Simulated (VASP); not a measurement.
Method: r2SCAN+rVV10, VASP's PBE PAW potentials (set 64) (plane waves; VASP 6.6.1).

Input for VASP

POSCAR:
```
P
5.5791930
  0.2960370082  -0.9551765555   0.0000000000
  0.2960370082   0.9551765555   0.0000000000
  0.0000000000   0.0000000000   0.7975848350
P
4
Cartesian
  0.2960370082   0.7660619646   0.7294237674
  0.2960370082   0.1891145909   0.3306313499
  0.2960370082  -0.1891145909   0.4669534851
  0.2960370082  -0.7660619646   0.0681610676
```

File KPOINTS:
```
Automatic mesh
0
Gamma
11 11 8
0 0 0
```

KPOINTS_OPT:
```
k-points along high-symmetry lines
5
Line-mode
Reciprocal
  0.000000   0.000000   0.000000 ! GAMMA
 -0.500000   0.500000   0.000000 ! Y

 -0.500000   0.500000   0.000000 ! Y
 -0.274939   0.725061   0.000000 ! C_0

  0.274939   0.274939   0.000000 ! SIGMA_0
  0.000000   0.000000   0.000000 ! GAMMA

  0.000000   0.000000   0.000000 ! GAMMA
  0.000000   0.000000   0.500000 ! Z

  0.000000   0.000000   0.500000 ! Z
  0.274939   0.274939   0.500000 ! A_0

 -0.274939   0.725061   0.500000 ! E_0
 -0.500000   0.500000   0.500000 ! T

 -0.500000   0.500000   0.500000 ! T
 -0.500000   0.500000   0.000000 ! Y

  0.000000   0.000000   0.000000 ! GAMMA
  0.000000   0.500000   0.000000 ! S

  0.000000   0.500000   0.000000 ! S
  0.000000   0.500000   0.500000 ! R

  0.000000   0.500000   0.500000 ! R
  0.000000   0.000000   0.500000 ! Z

  0.000000   0.000000   0.500000 ! Z
 -0.500000   0.500000   0.500000 ! T
```

### INCAR
```
ALGO = Normal
BPARAM = 11.95
CPARAM = 0.0093
EDIFF = 1E-7
ENCUT = 520
ISIF = 2
ISMEAR = -5
LASPH = .TRUE.
LCHARG = .FALSE.
LEFG = .TRUE.
LMIXTAU = .TRUE.
LORBIT = 11
LREAL = .FALSE.
LUSE_VDW = .TRUE.
LWAVE = .FALSE.
METAGGA = R2SCAN
NEDOS = 601
NELM = 100
PREC = Accurate
SYSTEM = P
```

POTCAR, in this order: P (PBE.64 set). Program: vasp_std.

The run wrote:

### OUTCAR
```
 ion  position               nearest neighbor table
   1  0.099  0.901  0.915-   3 2.21   3 2.21   4 2.24
   2  0.401  0.599  0.415-   4 2.21   4 2.21   3 2.24
   3  0.599  0.401  0.585-   1 2.21   1 2.21   2 2.24
   4  0.901  0.099  0.085-   2 2.21   2 2.21   1 2.24
  LATTYP: Found a base centered orthorhombic cell.
 ALAT       =     3.3032952076
 B/A-ratio  =     3.2265444152
 C/A-ratio  =     1.3471032557
 Subroutine PRICEL returns:
 Original cell was already a primitive cell.
 Subroutine GETGRP returns: Found  8 space group operations
The static configuration has the point symmetry C_2h.
 The point group associated with its full space group is D_2h.
The dynamic configuration has the point symmetry C_2h.
 Subroutine INISYM returns: Found  8 space group operations
 Subroutine IBZKPT returns following result:
 Found    180 irreducible k-points:

 Following reciprocal coordinates:
            Coordinates               Weight
  0.000000  0.000000  0.000000      1.000000
  0.090909 -0.000000  0.000000      4.000000
  0.181818 -0.000000  0.000000      4.000000
  0.272727 -0.000000  0.000000      4.000000
...
```

OSZICAR:
```
       N       E                     dE             d eps       ncg     rms          rms(c)
DAV:   1     0.498823027878E+02    0.49882E+02   -0.86559E+03  5040   0.124E+03
DAV:   2    -0.349892816592E+02   -0.84872E+02   -0.82786E+02  6514   0.182E+02
DAV:   3    -0.393677923085E+02   -0.43785E+01   -0.43578E+01  6998   0.439E+01
DAV:   4    -0.394219186139E+02   -0.54126E-01   -0.54090E-01  6092   0.582E+00
DAV:   5    -0.394231406825E+02   -0.12221E-02   -0.12217E-02  7084   0.798E-01    0.115E+01
DAV:   6    -0.358609794360E+02    0.35622E+01   -0.30243E-01  5748   0.518E+00    0.765E+00
DAV:   7    -0.345647768531E+02    0.12962E+01   -0.58070E-01  5676   0.614E+00    0.127E+00
DAV:   8    -0.354177982773E+02   -0.85302E+00   -0.26247E-01  5454   0.442E+00    0.327E-01
DAV:   9    -0.355278679246E+02   -0.11007E+00   -0.14588E-01  5682   0.392E+00    0.164E-01
DAV:  10    -0.355454138359E+02   -0.17546E-01   -0.21641E-02  6006   0.137E+00    0.178E-01
DAV:  11    -0.355742873704E+02   -0.28874E-01   -0.52239E-03  5580   0.769E-01    0.126E-01
DAV:  12    -0.355897422440E+02   -0.15455E-01   -0.10558E-02  5514   0.106E+00    0.461E-02
DAV:  13    -0.355902959200E+02   -0.55368E-03   -0.81434E-04  6054   0.269E-01    0.292E-02
DAV:  14    -0.355904915771E+02   -0.19566E-03   -0.67163E-05  6474   0.942E-02    0.194E-02
DAV:  15    -0.355901687861E+02    0.32279E-03   -0.10408E-04  5784   0.110E-01    0.102E-02
DAV:  16    -0.355904757771E+02   -0.30699E-03   -0.23531E-04  5334   0.159E-01    0.502E-03
DAV:  17    -0.355905027080E+02   -0.26931E-04   -0.16966E-05  5604   0.395E-02    0.339E-03
DAV:  18    -0.355905016162E+02    0.10919E-05   -0.44011E-07  6924   0.680E-03    0.140E-03
DAV:  19    -0.355905021609E+02   -0.54477E-06   -0.21058E-07  4172   0.500E-03    0.509E-04
DAV:  20    -0.355905021775E+02   -0.16564E-07   -0.69209E-08  3108   0.312E-03
   1 F= -.35590502E+02 E0= -.35590502E+02  d E =0.000000E+00
       N       E                     dE             ncg
```

File OUTCAR:
```
------------------------ aborting loop because EDIFF is reached ----------------------------------------
  FORCE on cell =-STRESS in cart. coord.  units (eV):
  Direction    XX          YY          ZZ          XY          YZ          ZX
  --------------------------------------------------------------------------------------
  Total       -0.1492796      0.0403054      0.0724447      0.0000000      0.0000000      0.0000000
  in kB       -3.0532348      0.8243717      1.4817212      0.0000000      0.0000000      0.0000000
  external PRESSURE =      -0.2490473 kB  Pullay stress =       0.0000000 kB
  volume of cell :       78.33
      direct lattice vectors                 reciprocal lattice vectors
     1.651647604 -5.329114352  0.000000000     0.302728015 -0.093824220  0.000000000
     1.651647604  5.329114352  0.000000000     0.302728015  0.093824220  0.000000000
     0.000000000  0.000000000  4.449879729     0.000000000  0.000000000  0.224725175
 POSITION                                       TOTAL-FORCE (eV/Angst)
 -----------------------------------------------------------------------------------
      1.65165      4.27401      4.06960         0.000000     -0.003632      0.003997
      1.65165      1.05511      1.84466         0.000000      0.003632      0.003997
      1.65165     -1.05511      2.60522         0.000000     -0.003632     -0.003997
      1.65165     -4.27401      0.38028         0.000000      0.003632     -0.003997
 -----------------------------------------------------------------------------------
    total drift:                                0.000000      0.000000      0.000000
  FREE ENERGIE OF THE ION-ELECTRON SYSTEM (eV)
  ---------------------------------------------------
  free  energy   TOTEN  =       -35.5905021775 eV

  energy  without entropy=      -35.5905021775  energy(sigma->0) =      -35.59050218

 total charge

# of ion       s       p       d       tot
------------------------------------------
    1        1.069   1.398   0.000   2.467
    2        1.069   1.398   0.000   2.467
    3        1.069   1.398   0.000   2.467
    4        1.069   1.398   0.000   2.467
--------------------------------------------------
tot          4.277   5.592   0.000   9.869

 Electric field gradients after diagonalization (V/A^2)
 (convention: |V_zz| > |V_xx| > |V_yy|)
----------------------------------------------------------------------
 ion       V_xx      V_yy      V_zz     asymmetry (V_yy - V_xx)/ V_zz
----------------------------------------------------------------------
   1      43.170    36.898   -80.068       0.078
   2      43.170    36.898   -80.068       0.078
   3      43.170    36.898   -80.068       0.078
   4      43.170    36.898   -80.068       0.078
```
(Selected blocks of OUTCAR.)

OUTCAR:
```
 val. band max:        6.3712110400   @ k =  -0.4545   0.4545   0.0000

 cond. band min:       6.4800416109   @ k =  -0.4545   0.4545   0.0000


 Fermi energy:         6.3836635859

 k-point     1 :       0.0000    0.0000    0.0000
  band No.  band energies     occupation
      1     -10.4420      2.00000
      2      -7.3984      2.00000
      3      -3.9011      2.00000
      4      -1.0052      2.00000
      5       1.1147      2.00000
      6       1.3354      2.00000
      7       1.8723      2.00000
      8       3.2654      2.00000
      9       3.4336      2.00000
     10       4.8648      2.00000
     11       6.9809      0.00000
     12       7.5008      0.00000
     13       8.3510      0.00000
     14       9.3704      0.00000

 k-point     2 :       0.0909   -0.0000    0.0000
  band No.  band energies     occupation
      1     -10.3345      2.00000
      2      -7.2995      2.00000
      3      -3.9553      2.00000
      4      -0.9074      2.00000
      5       1.0796      2.00000
      6       1.1972      2.00000
      7       1.3367      2.00000
      8       3.0132      2.00000
      9       3.3127      2.00000
     10       4.9547      2.00000
     11       7.0966      0.00000
     12       8.2987      0.00000
     13       8.8627      0.00000
     14       9.1786      0.00000

 k-point     3 :       0.1818   -0.0000    0.0000
  band No.  band energies     occupation
      1     -10.0137      2.00000
      2      -7.0027      2.00000
      3      -4.2026      2.00000
      4      -0.6232      2.00000
      5       0.1142      2.00000
      6       0.4579      2.00000
      7       1.4330      2.00000
      8       2.6452      2.00000
      9       3.4258      2.00000
     10       5.0311      2.00000
     11       7.3536      0.00000
     12       7.9507      0.00000
     13       9.9257      0.00000
     14      10.1469      0.00000

 k-point     4 :       0.2727   -0.0000    0.0000
  band No.  band energies     occupation
...
```

The valence and conduction band edges above are those of the 11 × 11 × 8 mesh alone, which leaves a small false gap. With the high-symmetry lines included, no gap is left at this level, though real black phosphorus is a semiconductor.

The compound is P in the black structure. It was relaxed first.
